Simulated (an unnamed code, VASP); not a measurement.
TlB in VASP and in the unnamed code

```xyz
2
Lattice="0.0000 2.7358 2.7358 2.7358 0.0000 2.7358 2.7358 2.7358 0.0000" Properties=species:S:1:pos:R:3 pbc="T T T"
Tl    4.1037    4.1037    4.1037
B     0.0000    0.0000    0.0000
```

Change from the starting cell: species swapped into the SiGe type (F-43m, No. 216).

Alike in both runs: functional PBE; k mesh 6 × 6 × 6; occupations gaussian, width 0.1 eV; no spin polarisation.

The unnamed code relaxed the structure, and its values are those at the end. VASP's run is a single point on that final structure, the one shown.

```csv
,VASP,unnamed code
version,VASP 6.6.1,unnamed code
potentials or method,"VASP PAW PBE potentials, release 64 (Tl_d, B)","scalar-relativistic, plane waves, PAW"
plane-wave cutoff (eV),520,420
valence electrons in the cell,16,16
```

```tsv
	VASP	unnamed code	unnamed code less VASP
gap on the k mesh at the Fermi level (eV)	none	none	-
pressure (GPa)	-0.2	-0.1	+0.08
```

A gap of «none» marks a metal or a gap that the smearing closes. With one functional, cell and mesh, what is left measures potentials, basis and numerics.

Spin-orbit coupling is left out, which matters for the levels of Tl.

Cost of the runs:

- unnamed code: 7.1 s of wall time on 1 thread of an Intel Xeon Platinum 8488C (Sapphire Rapids), started by `dft run input.yaml --threads 1 --pin off --max-ram 2048MiB --backend cpu --events-out ev --progress --plain --runs-dir out`.

Each time is that of a single run on a shared host, so it is rough. The unnamed code's time covers its whole relaxation, of 5 steps. The unnamed code was a development build.
